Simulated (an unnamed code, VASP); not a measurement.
**Cross-check of KBiO3 between VASP and the unnamed code**

Aim: how closely do two programs agree when they are given the same cell, functional and k mesh? The cell is generated by rule, not measured, and may not be a known phase. The cell is taken from a series of runs on this material, whose earlier steps may have relaxed, scaled, displaced or heated it; both programs get it as it stands.

Method: plane waves, with VASP 6.6.1 beside it; PBEsol, in the unnamed code.

The structure was built from a prototype and need not be the compound's stable phase.

## Step 1: Starting point

The structure is orthorhombic, space group Imma (No. 74). The conventional cell has a = 5.944 Å, b = 8.406 Å, c = 5.944 Å, α = 90.00°, β = 90.00°, γ = 90.00°. Nearest to K lie 12 O at 2.65 to 3.29 Å. Nearest to Bi lie 6 O at 2.11 to 2.13 Å. Nearest to O lie 2 Bi at 2.13 Å and 4 K at 2.65 to 3.29 Å. Nearest to O lie 2 Bi at 2.11 Å and 4 K at 2.82 to 3.14 Å. Farther neighbours and most contacts between anions are not listed.

## Step 2: VASP: relaxation of cell and atoms, PBEsol, pair 1

The relaxed volume is the usual yardstick between codes: in a stiff, nearly cubic crystal its relative difference is about their pressure difference at one cell divided by the bulk modulus.

Lines of VASP's logs that name or quote its potential files are left out.

Contents of INCAR:

```
SYSTEM = KBiO3
PREC = Accurate
ENCUT = 600
EDIFF = 1E-07
NELM = 120
ISMEAR = 1
SIGMA = 0.2
LREAL = .FALSE.
ALGO = Normal
GGA = PS
NBANDS = 52
LORBIT = 11
LWAVE = .FALSE.
LCHARG = .FALSE.
ISIF = 3
IBRION = 2
NSW = 80
EDIFFG = -0.005
LASPH = .TRUE.
GGA_COMPAT = .FALSE.
NELMIN = 4
KPAR = 4
```

Contents of POSCAR:

```
KBiO3
1.0
    4.2031160000      4.2031160000      0.0000000000
    4.2031160000      0.0000000000      4.2031160000
    4.2031160000      0.0000000000     -4.2031160000
K Bi O
2 2 6
Direct
    0.0000000000      0.0000000000      0.0000000000
    0.0000000000      0.5000000000      0.5000000000
    0.5000000000      0.2500000000      0.7500000000
    0.5000000000      0.7500000000      0.2500000000
    0.4461651784      0.0538348216      0.0538348216
    0.5538348216      0.4461651784      0.4461651784
    0.0000000000      0.5269174108      0.9730825892
    0.0000000000      0.9730825892      0.5269174108
    0.5000000000      0.9730825892      0.5269174108
    0.5000000000      0.5269174108      0.9730825892
```

Contents of KPOINTS:

```
Automatic mesh
0
Gamma
8 8 8
0 0 0
```

The projector-augmented-wave data sets are K_sv, Bi_d and O (PBE family, release 64).

Launch:

```console
$ mpirun -np 4 vasp_std
```

Numbers of over 12 decimals in the logs are rounded to 6 here.

Output:

```text
[banner, memory and clock lines left out]
running    4 mpi-ranks, on    1 nodes
 distrk:  each k-point on    1 cores,    4 groups
 distr:  one band on    1 cores,    1 groups

 POSCAR found type information on POSCAR K BiO
 POSCAR found :  3 types and      10 ions
|                                                                             |
|               ----> ADVICE to this user running VASP <----                  |
|                                                                             |
|     You enforced a specific xc type in the INCAR file but a different       |
|     [... a line on the potential file left out ...]
|     I HOPE YOU KNOW WHAT YOU ARE DOING!                                     |
|                                                                             |

 LDA part: xc-table for (Slater+PW92), standard interpolation
 POSCAR, INCAR and KPOINTS ok, starting setup
 FFT: planning ... GRIDC
 FFT: planning ... GRID_SOFT
 FFT: planning ... GRID
 WAVECAR not read
 entering main loop
       N       E                     dE             d eps       ncg     rms          rms(c)
DAV:   1     0.115477102560E+04    0.11548E+04   -0.45945E+04  9880   0.205E+03
DAV:   2     0.125374020205E+03   -0.10294E+04   -0.98407E+03 10516   0.565E+02
DAV:   3    -0.498486129106E+02   -0.17522E+03   -0.17063E+03 11440   0.228E+02
DAV:   4    -0.612206199820E+02   -0.11372E+02   -0.11256E+02 13736   0.576E+01
DAV:   5    -0.617890271651E+02   -0.56841E+00   -0.56756E+00 16668   0.115E+01    0.167E+01
DAV:   6    -0.535859331979E+02    0.82031E+01   -0.32499E+01 15000   0.540E+01    0.759E+00
DAV:   7    -0.536324709546E+02   -0.46538E-01   -0.33141E+00 11584   0.789E+00    0.458E+00
DAV:   8    -0.535723541029E+02    0.60117E-01   -0.71900E-01 14260   0.471E+00    0.134E+00
DAV:   9    -0.535383421951E+02    0.34012E-01   -0.92399E-02 15176   0.193E+00    0.553E-01
DAV:  10    -0.535345892377E+02    0.37530E-02   -0.53381E-02 15904   0.115E+00    0.240E-01
DAV:  11    -0.535346026356E+02   -0.13398E-04   -0.57049E-03 14648   0.508E-01    0.919E-02
DAV:  12    -0.535346407419E+02   -0.38106E-04   -0.39966E-04 14888   0.114E-01    0.395E-02
DAV:  13    -0.535346417152E+02   -0.97330E-06   -0.13439E-04 11984   0.546E-02    0.898E-03
DAV:  14    -0.535346435260E+02   -0.18107E-05   -0.93107E-06 16440   0.173E-02    0.496E-03
DAV:  15    -0.535346431889E+02    0.33711E-06   -0.13784E-06 14360   0.933E-03    0.140E-03
DAV:  16    -0.535346430324E+02    0.15645E-06   -0.28310E-07 10256   0.305E-03    0.424E-04
DAV:  17    -0.535346430487E+02   -0.16314E-07   -0.32563E-08  6984   0.124E-03
   1 F= -.53534643E+02 E0= -.53537317E+02  d E =-.535346E+02
[... from here on, the cycles between the ionic steps are left out ...]
   2 F= -.53543586E+02 E0= -.53546383E+02  d E =-.894326E-02
   8 F= -.53553859E+02 E0= -.53557334E+02  d E =-.183180E-02
   9 F= -.53556713E+02 E0= -.53560438E+02  d E =-.468549E-02
  10 F= -.53556790E+02 E0= -.53560562E+02  d E =-.476325E-02
  11 F= -.53557298E+02 E0= -.53561047E+02  d E =-.507696E-03
  12 F= -.53557900E+02 E0= -.53561604E+02  d E =-.110990E-02
  13 F= -.53557591E+02 E0= -.53561210E+02  d E =-.800565E-03
  14 F= -.53558035E+02 E0= -.53561709E+02  d E =-.124419E-02
  15 F= -.53558099E+02 E0= -.53561793E+02  d E =-.646854E-04
 trial-energy change:   -0.000065  1 .order   -0.000078   -0.000258    0.000101
 step:   1.0788(harm=  1.1614)  dis= 0.00110  next Energy=   -53.558117 (dE=-0.821E-04)
 bond charge predicted
       N       E                     dE             d eps       ncg     rms          rms(c)
DAV:   1    -0.535581950157E+02   -0.95824E-04   -0.11908E-02  9920   0.570E-01    0.652E-02
DAV:   2    -0.535581550086E+02    0.40007E-04   -0.41057E-04 12452   0.159E-01    0.410E-02
DAV:   3    -0.535581247383E+02    0.30270E-04   -0.65850E-05 12592   0.636E-02    0.207E-02
DAV:   4    -0.535581134779E+02    0.11260E-04   -0.40457E-05 13196   0.428E-02    0.579E-03
DAV:   5    -0.535581133836E+02    0.94222E-07   -0.46556E-06 12228   0.140E-02    0.215E-03
DAV:   6    -0.535581132250E+02    0.15860E-06   -0.43819E-07 11140   0.406E-03    0.592E-04
DAV:   7    -0.535581131897E+02    0.35374E-07   -0.40589E-08  6376   0.131E-03
  16 F= -.53558113E+02 E0= -.53561801E+02  d E =-.786513E-04
 curvature:  -0.72 expect dE=-0.458E-05 dE for cont linesearch -0.433E-06
 trial: gam=-0.03124 g(F)=  0.276E-05 g(S)=  0.361E-05 ort = 0.111E-04 (trialstep = 0.151E+01)
 search vector abs. value=  0.588E-05
 reached required accuracy - stopping structural energy minimisation
```

Hardware: 4 MPI ranks of Intel Xeon 6975P-C (Granite Rapids), shared host.

From OUTCAR (step 2):

```text
ion  position               nearest neighbor table
   1  0.000  0.000  0.000-   6 2.65   7 2.82   8 2.82   9 2.82  10 2.82   4 3.64   3 3.64   4 3.64
                             3 3.64   4 3.64   3 3.64   3 3.64   4 3.64
   2  0.000  0.500  0.500-   5 2.65   7 2.82   8 2.82   9 2.82  10 2.82   3 3.64   4 3.64   3 3.64
                             4 3.64   3 3.64   4 3.64   4 3.64   3 3.64
   3  0.500  0.250  0.750-   8 2.11   9 2.11  10 2.11   7 2.11   5 2.13   6 2.13   1 3.64   1 3.64
                             2 3.64   1 3.64   2 3.64   1 3.64   2 3.64   2 3.64
   4  0.500  0.750  0.250-   7 2.11   9 2.11  10 2.11   8 2.11   5 2.13   6 2.13   1 3.64   2 3.64
                             1 3.64   2 3.64   1 3.64   1 3.64   2 3.64   2 3.64
   5  0.446  0.054  0.054-   3 2.13   4 2.13   2 2.65
   6  0.554  0.446  0.446-   3 2.13   4 2.13   1 2.65
   7  0.000  0.527  0.973-   3 2.11   4 2.11   1 2.82   2 2.82
   8  0.000  0.973  0.527-   4 2.11   3 2.11   1 2.82   2 2.82
   9  0.500  0.973  0.527-   3 2.11   4 2.11   2 2.82   1 2.82
  10  0.500  0.527  0.973-   3 2.11   4 2.11   2 2.82   1 2.82

  LATTYP: Found a face centered cubic cell.
 ALAT       =     8.4062320000

 Subroutine GETGRP returns: Found  8 space group operations
 (whereof  4 operations were pure point group operations)

The static configuration has the point symmetry C_2v.
 The point group associated with its full space group is D_2h.

 Found     95 irreducible k-points:

   k-points           NKPTS =     95   k-points in BZ     NKDIM =     95   number of bands    NBANDS=     52

   dimension x,y,z NGX =    48 NGY =   48 NGZ =   48
   dimension x,y,z NGXF=    96 NGYF=   96 NGZF=   96

   ENCUT  =  600.0 eV  44.10 Ry    6.64 a.u.  11.87 11.87 11.87*2*pi/ulx,y,z

   NELECT =      84.0000    total number of electrons

 k-points in reciprocal lattice and weights: Automatic mesh
   0.00000000  0.00000000  0.00000000       0.002
   0.12500000  0.00000000  0.00000000       0.008
   0.00000000 -0.12500000  0.12500000       0.004
   0.25000000  0.00000000  0.00000000       0.008
   0.00000000 -0.25000000  0.25000000       0.004
   0.37500000  0.00000000  0.00000000       0.008
   0.00000000 -0.37500000  0.37500000       0.004
   0.50000000  0.00000000  0.00000000       0.004
   0.00000000  0.50000000  0.50000000       0.002
[...]
-0.25000000  0.25000000  0.25000000       0.008
   0.50000000  0.25000000 -0.25000000       0.004

 average (electrostatic) potential at core
       1 -31.3452       2 -31.3452       3-106.9413       4-106.9413       5 -70.9641
       6 -70.9641       7 -70.8446       8 -70.8446       9 -70.8446      10 -70.8446

 E-fermi :   2.6798

 k-point     1 :       0.0000    0.0000    0.0000
  band No.  band energies     occupation
    ...
     39       1.8616      2.00000
     40       1.9652      2.00001
     41       2.5466      1.89477
     42       2.6934      0.88516
     43       2.7206      0.66222
     44       7.8116      0.00000
     45       7.8204      0.00000
     46       8.0021      0.00000
     47       8.0867      0.00000
     48       9.5866      0.00000
    ...

 k-point     2 :       0.1250    0.0000    0.0000
  band No.  band energies     occupation
    ...
     38       1.8334      2.00000
     39       1.8707      2.00000
     40       1.9368      2.00000
     41       2.4890      2.03930
     42       2.5595      1.84147
     43       2.7533      0.42220
     44       7.0419      0.00000
     45       8.1172      0.00000
     46       8.1600      0.00000
     47       8.9898      0.00000
    ...

 k-point     3 :       0.0000   -0.1250    0.1250
  band No.  band energies     occupation
    ...
     39       1.8624      2.00000
     40       1.9423      2.00000
     41       2.4719      2.05754
     42       2.6849      0.95688
     43       2.6968      0.85642
     44       7.0804      0.00000
     45       8.0038      0.00000
     46       8.2301      0.00000
     47       8.9709      0.00000
     48       9.8443      0.00000
    ...

  Total       -0.0013721     -0.0013721      0.0036478     -0.0191298      0.0000000      0.0000000
  in kB       -0.0149314     -0.0149314      0.0396964     -0.2081763      0.0000000      0.0000000
  external PRESSURE =       0.0032779 kB  Pullay stress =       0.0000000 kB

  energy-cutoff  :      600.00
  volume of cell :      147.23
      direct lattice vectors                 reciprocal lattice vectors
     4.174536918  4.174536918  0.000000000     0.001498820  0.238048708  0.000000000
     4.200987495 -0.026450577  4.171332203     0.118274944 -0.118274944  0.119865783
     4.200987495 -0.026450577 -4.171332203     0.118274944 -0.118274944 -0.119865783

 POSITION                                       TOTAL-FORCE (eV/Angst)
 -----------------------------------------------------------------------------------
      8.38729     -0.03821      0.00000        -0.000017      0.000017      0.000000
      8.39021      4.13340      0.00000         0.000017     -0.000017      0.000000
      6.28826      2.06082     -2.08567        -0.000000      0.000000      0.000000
      6.28826      2.06082      2.08567        -0.000000      0.000000      0.000000
      2.34801      1.82653      0.00000         0.000710     -0.000710      0.000000
      6.02752      2.32156      0.00000        -0.000710      0.000710      0.000000
      6.30148     -0.03968     -1.79692        -0.000000      0.000000      0.003716
      6.30148     -0.03968      1.79692        -0.000000      0.000000     -0.003716
      8.38875      2.04759      1.79692        -0.000000      0.000000     -0.003716
      8.38875      2.04759     -1.79692        -0.000000      0.000000      0.003716
 -----------------------------------------------------------------------------------
    total drift:                                0.000000      0.000000     -0.000000

  FREE ENERGIE OF THE ION-ELECTRON SYSTEM (eV)
  ---------------------------------------------------
  free  energy   TOTEN  =       -53.5581131897 eV

  energy  without entropy=      -53.5691756636  energy(sigma->0) =      -53.56180068

 reached required accuracy - stopping structural energy minimisation

 total charge
# of ion       s       p       d       tot
------------------------------------------
    1        1.959   5.581   0.041   7.581
    2        1.959   5.581   0.041   7.581
    3        1.331   1.111  10.213  12.656
    4        1.331   1.111  10.213  12.656
    5        1.570   3.379   0.000   4.950
    6        1.570   3.379   0.000   4.950
    7        1.568   3.384   0.000   4.952
    8        1.568   3.384   0.000   4.952
    9        1.568   3.384   0.000   4.952
   10        1.568   3.384   0.000   4.952
--------------------------------------------------
tot         15.995  33.678  20.508  70.181

[... 3 further parts left out ...]
```

CONTCAR:

```
KBiO3
   1.00000000000000
     4.1745369178738390    4.1745369178738390    0.0000000000000000
     4.2009874945633863   -0.0264505766895472    4.1713322029678439
     4.2009874945633863   -0.0264505766895472   -4.1713322029678439
  K               Bi              O
     2     2     6
Direct
     0.0034745079321547    0.9965254920678452    0.9965254920678452
     0.9965254920678452    0.5034745079321548    0.5034745079321548
     0.5000000000000000    0.2500000000000000    0.7500000000000000
     0.5000000000000000    0.7500000000000000    0.2500000000000000
     0.4383226254666333    0.0616773745333667    0.0616773745333667
     0.5616773745333666    0.4383226254666333    0.4383226254666333
     0.0000000000000000    0.5346104022052711    0.9653895977947289
     0.0000000000000000    0.9653895977947289    0.5346104022052711
     0.5000000000000000    0.9653895977947289    0.5346104022052711
     0.5000000000000000    0.5346104022052711    0.9653895977947289
```

(Part 1 of 2 ends here.)

[Lines on the potential files, build, host, timing and source positions are cut from VASP's logs without a mark.]

[Logs are printed without paths, hosts, clocks, repeated set-up lines and the standing remarks that a program may print on its own settings, such as how far it seeks lower states.]

[Hosts, paths, dates, database ids (printed as entryN), source tags and the programs' standing remarks are cut or masked in the printed files.]

[VASP runs that did not converge can be left out without a line of their own.]
